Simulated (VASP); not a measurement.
All values below come from PBEsol GGA, VASP's PBE PAW potentials (set 64) (plane waves; VASP).

Input for VASP

**INCAR**
```
SYSTEM = HgBr2
PREC = Accurate
ENCUT = 400
EDIFF = 1E-8
NELM = 100
ALGO = Normal
LREAL = .FALSE.
LASPH = .TRUE.
ISMEAR = 0
SIGMA = 0.01
GGA = PS
LMAXMIX = 6
LWAVE = .FALSE.
LCHARG = .FALSE.
IBRION = 8
NSW = 1
LEPSILON = .TRUE.
```

**KPOINTS**
```
Automatic mesh
0
Gamma
6 6 2
0 0 0
```

**POSCAR**
```
HgBr2
1
    2.2101024937    -3.4382969181     0.0000000000
    2.2101024937     3.4382969181     0.0000000000
    0.0000000000     0.0000000000    12.6797482157
Hg Br
2 4
Direct
  0.6423949050   0.3576050950   0.8327707350
  0.3576050950   0.6423949050   0.3327707350
  0.6339380408   0.3660619592   0.4611524900
  0.3660619592   0.6339380408   0.9611524900
  0.9222237168   0.0777762832   0.7060767750
  0.0777762832   0.9222237168   0.2060767750
```

POTCAR, in this order: Hg Br (PBE.64 set). Program: vasp_std.

What VASP printed:

OSZICAR:
```
...
RMM:   1    -0.135807622393E+00   -0.13581E+00    0.83704E-02  3620   0.150E+00
RMM:   2    -0.135714629367E+00    0.92993E-04   -0.27324E-03  2430   0.245E-01    0.145E-01
RMM:   3    -0.135899552113E+00   -0.18492E-03   -0.13310E-04  2561   0.490E-02    0.869E-02
RMM:   4    -0.136140763325E+00   -0.24121E-03   -0.46114E-05  2609   0.348E-02    0.118E-02
RMM:   5    -0.136108744584E+00    0.32019E-04   -0.33661E-06  2651   0.784E-03    0.449E-03
RMM:   6    -0.136096789520E+00    0.11955E-04   -0.27380E-06  2677   0.272E-03    0.118E-03
RMM:   7    -0.136102038230E+00   -0.52487E-05    0.83454E-09  2645   0.992E-04    0.364E-04
RMM:   8    -0.136102144538E+00   -0.10631E-06    0.22212E-07  2643   0.324E-04    0.121E-04
RMM:   9    -0.136102779287E+00   -0.63475E-06    0.18561E-07  2557   0.206E-04    0.350E-05
RMM:  10    -0.136102689865E+00    0.89422E-07    0.17853E-07  2750   0.901E-05    0.152E-05
RMM:  11    -0.136102703349E+00   -0.13484E-07    0.10412E-07  2720   0.669E-05    0.816E-06
RMM:  12    -0.136102690107E+00    0.13243E-07    0.12964E-07  2837   0.572E-05    0.271E-06
RMM:  13    -0.136102690977E+00   -0.87042E-09    0.11238E-07  2700   0.512E-05    0.127E-06
RMM:  14    -0.136102689673E+00    0.13038E-08    0.13818E-07  2463   0.500E-05    0.541E-07
RMM:  15    -0.136102689813E+00   -0.14008E-09    0.11335E-07  2190   0.491E-05    0.174E-07
RMM:  16    -0.136102689438E+00    0.37517E-09    0.11980E-07  1872   0.488E-05    0.570E-08
 Linear response progress:
  Degree of freedom:   6/  9
       N       E                     dE             d eps       ncg     rms          rms(c)
RMM:   1    -0.168114984875E+00   -0.16811E+00    0.76021E-02  3617   0.149E+00
RMM:   2    -0.166995085557E+00    0.11199E-02   -0.30463E-03  2432   0.251E-01    0.185E-01
RMM:   3    -0.167018203943E+00   -0.23118E-04   -0.20830E-04  2619   0.461E-02    0.108E-01
RMM:   4    -0.167065068621E+00   -0.46865E-04   -0.12865E-04  2672   0.300E-02    0.167E-02
RMM:   5    -0.167035681376E+00    0.29387E-04   -0.81294E-06  2665   0.858E-03    0.538E-03
RMM:   6    -0.167024466295E+00    0.11215E-04    0.92400E-07  2678   0.266E-03    0.204E-03
RMM:   7    -0.167021865148E+00    0.26011E-05    0.54332E-07  2618   0.133E-03    0.541E-04
RMM:   8    -0.167022944856E+00   -0.10797E-05   -0.17303E-07  2504   0.801E-04    0.229E-04
RMM:   9    -0.167023655629E+00   -0.71077E-06   -0.19090E-07  2644   0.476E-04    0.733E-05
RMM:  10    -0.167023522663E+00    0.13297E-06    0.24687E-07  2662   0.176E-04    0.317E-05
RMM:  11    -0.167023735594E+00   -0.21293E-06    0.10389E-07  2726   0.964E-05    0.124E-05
RMM:  12    -0.167023787093E+00   -0.51499E-07    0.23598E-07  2784   0.685E-05    0.480E-06
RMM:  13    -0.167023835540E+00   -0.48447E-07    0.17281E-07  2812   0.628E-05    0.202E-06
RMM:  14    -0.167023834137E+00    0.14034E-08    0.21220E-07  2677   0.580E-05    0.801E-07
RMM:  15    -0.167023836751E+00   -0.26145E-08    0.16752E-07  2288   0.561E-05    0.292E-07
RMM:  16    -0.167023838160E+00   -0.14086E-08    0.17297E-07  2043   0.557E-05    0.103E-07
RMM:  17    -0.167023838580E+00   -0.42073E-09    0.17549E-07  1847   0.556E-05    0.522E-08
 Linear response progress:
  Degree of freedom:   7/  9
       N       E                     dE             d eps       ncg     rms          rms(c)
RMM:   1    -0.139933929914E+00   -0.13993E+00    0.63219E-02  5320   0.144E+00
RMM:   2    -0.138925739874E+00    0.10082E-02   -0.29900E-03  3742   0.232E-01    0.777E-02
RMM:   3    -0.139023016267E+00   -0.97276E-04   -0.10696E-04  3986   0.340E-02    0.464E-02
RMM:   4    -0.139167193589E+00   -0.14418E-03   -0.20404E-05  4068   0.211E-02    0.359E-03
RMM:   5    -0.139173427674E+00   -0.62341E-05   -0.63146E-07  4137   0.270E-03    0.184E-03
RMM:   6    -0.139180025576E+00   -0.65979E-05   -0.13348E-07  4065   0.166E-03    0.272E-04
RMM:   7    -0.139179666019E+00    0.35956E-06    0.15251E-08  4059   0.338E-04    0.141E-04
RMM:   8    -0.139179548161E+00    0.11786E-06    0.25198E-08  3941   0.288E-04    0.306E-05
RMM:   9    -0.139179605912E+00   -0.57752E-07    0.14081E-08  4228   0.975E-05    0.186E-05
RMM:  10    -0.139179776364E+00   -0.17045E-06    0.23100E-08  3921   0.965E-05    0.417E-06
RMM:  11    -0.139179758265E+00    0.18099E-07    0.57842E-08  4159   0.704E-05    0.170E-06
RMM:  12    -0.139179755001E+00    0.32636E-08   -0.10807E-08  3881   0.666E-05    0.439E-07
 Linear response progress:
  Degree of freedom:   8/  9
       N       E                     dE             d eps       ncg     rms          rms(c)
RMM:   1    -0.135838812789E+00   -0.13584E+00    0.84355E-02  3628   0.149E+00
RMM:   2    -0.135767449750E+00    0.71363E-04   -0.27535E-03  2426   0.243E-01    0.145E-01
RMM:   3    -0.135956183035E+00   -0.18873E-03   -0.14391E-04  2560   0.489E-02    0.865E-02
RMM:   4    -0.136202074413E+00   -0.24589E-03   -0.58230E-05  2604   0.348E-02    0.122E-02
RMM:   5    -0.136169376634E+00    0.32698E-04   -0.11091E-06  2657   0.776E-03    0.466E-03
RMM:   6    -0.136156499154E+00    0.12877E-04   -0.14439E-06  2679   0.274E-03    0.119E-03
RMM:   7    -0.136162266178E+00   -0.57670E-05   -0.61646E-08  2621   0.101E-03    0.357E-04
RMM:   8    -0.136162417227E+00   -0.15105E-06    0.27466E-07  2622   0.332E-04    0.119E-04
RMM:   9    -0.136162958279E+00   -0.54105E-06    0.23135E-07  2531   0.223E-04    0.372E-05
RMM:  10    -0.136162883298E+00    0.74981E-07    0.17046E-07  2750   0.967E-05    0.163E-05
RMM:  11    -0.136162900130E+00   -0.16832E-07    0.19515E-07  2682   0.720E-05    0.851E-06
RMM:  12    -0.136162880284E+00    0.19846E-07    0.25549E-07  2834   0.602E-05    0.281E-06
RMM:  13    -0.136162881987E+00   -0.17027E-08    0.27535E-07  2686   0.533E-05    0.137E-06
RMM:  14    -0.136162880968E+00    0.10188E-08    0.30222E-07  2448   0.521E-05    0.573E-07
RMM:  15    -0.136162880680E+00    0.28775E-09    0.28626E-07  2206   0.512E-05    0.183E-07
RMM:  16    -0.136162880126E+00    0.55445E-09    0.29958E-07  1888   0.509E-05    0.618E-08
 Linear response progress:
  Degree of freedom:   9/  9
       N       E                     dE             d eps       ncg     rms          rms(c)
RMM:   1    -0.168222435529E+00   -0.16822E+00    0.76024E-02  3640   0.148E+00
RMM:   2    -0.167099493329E+00    0.11229E-02   -0.28892E-03  2438   0.246E-01    0.185E-01
RMM:   3    -0.167110150003E+00   -0.10657E-04   -0.17868E-04  2618   0.452E-02    0.107E-01
RMM:   4    -0.167150105312E+00   -0.39955E-04   -0.10739E-04  2675   0.294E-02    0.171E-02
RMM:   5    -0.167120683232E+00    0.29422E-04   -0.10296E-05  2667   0.851E-03    0.550E-03
RMM:   6    -0.167106678506E+00    0.14005E-04    0.56677E-07  2681   0.253E-03    0.207E-03
RMM:   7    -0.167101940469E+00    0.47380E-05    0.15358E-07  2616   0.126E-03    0.473E-04
RMM:   8    -0.167101681066E+00    0.25940E-06   -0.49882E-07  2501   0.717E-04    0.173E-04
RMM:   9    -0.167101386989E+00    0.29408E-06   -0.45016E-07  2637   0.412E-04    0.519E-05
RMM:  10    -0.167101007149E+00    0.37984E-06   -0.20889E-07  2660   0.164E-04    0.200E-05
RMM:  11    -0.167101004691E+00    0.24580E-08   -0.34265E-07  2660   0.983E-05    0.877E-06
RMM:  12    -0.167101001147E+00    0.35443E-08   -0.27459E-07  2714   0.764E-05    0.350E-06
RMM:  13    -0.167100999849E+00    0.12978E-08   -0.22801E-07  2662   0.701E-05    0.895E-07
RMM:  14    -0.167100993481E+00    0.63678E-08   -0.24592E-07  2553   0.659E-05    0.364E-07
RMM:  15    -0.167100992463E+00    0.10181E-08   -0.24507E-07  2089   0.647E-05    0.155E-07
RMM:  16    -0.167100992554E+00   -0.90683E-10   -0.24417E-07  1931   0.646E-05    0.701E-08
 Linear response finished
```

**OUTCAR**
```
------------------------ aborting loop because EDIFF is reached ----------------------------------------

 HEAD OF MICROSCOPIC STATIC DIELECTRIC TENSOR (INDEPENDENT PARTICLE, excluding Hartree and local field effects)
 ------------------------------------------------------
           4.447627     0.000000     0.000000
           0.000000     5.720277     0.000000
           0.000000     0.000000     5.339259
 ------------------------------------------------------

 MACROSCOPIC STATIC DIELECTRIC TENSOR (including local field effects in DFT)
 ------------------------------------------------------
           4.071485     0.000000     0.000000
           0.000000     5.066970     0.000000
           0.000000     0.000000     4.086585
 ------------------------------------------------------

 PIEZOELECTRIC TENSOR (including local field effects)  for field in x, y, z        (e  Angst)
          XX          YY          ZZ          XY          YZ          ZX
  --------------------------------------------------------------------------------
  x     0.00000     0.00000     0.00000     0.00000     0.00000     0.09961
  y     0.00000     0.00000     0.00000     0.00000    -0.22949     0.00000
  z     0.38504    -0.08252    -0.34146     0.00000     0.00000     0.00000

 PIEZOELECTRIC TENSOR (including local field effects)  for field in x, y, z        (C/m^2)
          XX          YY          ZZ          XY          YZ          ZX
  --------------------------------------------------------------------------------
  x     0.00000     0.00000     0.00000     0.00000     0.00000     0.00828
  y     0.00000     0.00000     0.00000     0.00000    -0.01908     0.00000
  z     0.03201    -0.00686    -0.02839     0.00000     0.00000     0.00000

 BORN EFFECTIVE CHARGES (including local field effects) (in |e|, cummulative output)
 ---------------------------------------------------------------------------------
 ion    1
    1     2.17628     0.00000     0.00000
    2     0.00000     2.67412    -0.16316
    3     0.00000     0.29195     1.38323
 ion    2
    1     2.17628     0.00000     0.00000
    2     0.00000     2.67412     0.16316
    3     0.00000    -0.29195     1.38323
 ion    3
    1    -1.12215     0.00000     0.00000
    2     0.00000    -1.28864    -0.20805
    3     0.00000     0.07240    -0.59230
 ion    4
    1    -1.12215     0.00000     0.00000
    2     0.00000    -1.28864     0.20805
    3     0.00000    -0.07240    -0.59230
 ion    5
    1    -1.05413     0.00000     0.00000
    2     0.00000    -1.38548     0.13384
    3     0.00000    -0.06343    -0.79092
 ion    6
    1    -1.05413     0.00000     0.00000
    2     0.00000    -1.38548    -0.13384
    3     0.00000     0.06343    -0.79092

   1 f  =    6.781529 THz    42.609604 2PiTHz  226.207460 cm-1    28.046138 meV
             X         Y         Z           dx          dy          dz
      2.210102 -0.979192 10.559323    -0.000000    0.320562    0.341515
      2.210102  0.979192  4.219449    -0.000000    0.320562   -0.341515
      2.210102 -0.921038  5.847297    -0.000000   -0.262323    0.284637
      2.210102  0.921038 12.187172    -0.000000   -0.262323   -0.284637
      2.210102 -2.903461  8.952876     0.000000   -0.245801   -0.265251
      2.210102  2.903461  2.613002     0.000000   -0.245801    0.265251

   2 f  =    6.647354 THz    41.766557 2PiTHz  221.731861 cm-1    27.491235 meV
             X         Y         Z           dx          dy          dz
      2.210102 -0.979192 10.559323    -0.000000    0.329919    0.332086
      2.210102  0.979192  4.219449     0.000000   -0.329919    0.332086
      2.210102 -0.921038  5.847297     0.000000    0.274442   -0.279608
      2.210102  0.921038 12.187172     0.000000   -0.274442   -0.279608
      2.210102 -2.903461  8.952876     0.000000   -0.258379   -0.246198
      2.210102  2.903461  2.613002    -0.000000    0.258379   -0.246198

   3 f  =    4.923073 THz    30.932582 2PiTHz  164.216051 cm-1    20.360186 meV
             X         Y         Z           dx          dy          dz
      2.210102 -0.979192 10.559323     0.000000   -0.012655   -0.015473
      2.210102  0.979192  4.219449     0.000000    0.012655   -0.015473
      2.210102 -0.921038  5.847297     0.000000    0.261267   -0.410512
      2.210102  0.921038 12.187172     0.000000   -0.261267   -0.410512
      2.210102 -2.903461  8.952876    -0.000000    0.271106    0.435111
      2.210102  2.903461  2.613002    -0.000000   -0.271106    0.435111

   4 f  =    4.886786 THz    30.704582 2PiTHz  163.005634 cm-1    20.210114 meV
             X         Y         Z           dx          dy          dz
      2.210102 -0.979192 10.559323    -0.000000    0.007212    0.011802
      2.210102  0.979192  4.219449     0.000000    0.007212   -0.011802
      2.210102 -0.921038  5.847297     0.000000    0.269485   -0.411051
      2.210102  0.921038 12.187172    -0.000000    0.269485    0.411051
      2.210102 -2.903461  8.952876     0.000000   -0.280632   -0.423638
      2.210102  2.903461  2.613002    -0.000000   -0.280632    0.423638

   5 f  =    2.137860 THz    13.432573 2PiTHz   71.311345 cm-1     8.841476 meV
             X         Y         Z           dx          dy          dz
      2.210102 -0.979192 10.559323     0.000000   -0.341858    0.294510
      2.210102  0.979192  4.219449    -0.000000   -0.341858   -0.294510
      2.210102 -0.921038  5.847297    -0.000000    0.217116    0.232414
      2.210102  0.921038 12.187172     0.000000    0.217116   -0.232414
      2.210102 -2.903461  8.952876    -0.000000    0.324460   -0.299945
      2.210102  2.903461  2.613002     0.000000    0.324460    0.299945

   6 f  =    2.079513 THz    13.065963 2PiTHz   69.365075 cm-1     8.600169 meV
             X         Y         Z           dx          dy          dz
      2.210102 -0.979192 10.559323    -0.000000   -0.285046    0.332406
      2.210102  0.979192  4.219449    -0.000000    0.285046    0.332406
      2.210102 -0.921038  5.847297     0.000000   -0.256807   -0.247791
      2.210102  0.921038 12.187172     0.000000    0.256807   -0.247791
      2.210102 -2.903461  8.952876    -0.000000    0.322676   -0.277100
      2.210102  2.903461  2.613002    -0.000000   -0.322676   -0.277100
...
```
(Selected blocks of OUTCAR.)

The dielectric response may not be converged in the k-mesh; for small gaps it tends to come out too large.

The compound is HgBr2 in the sg36 structure. It was relaxed first.
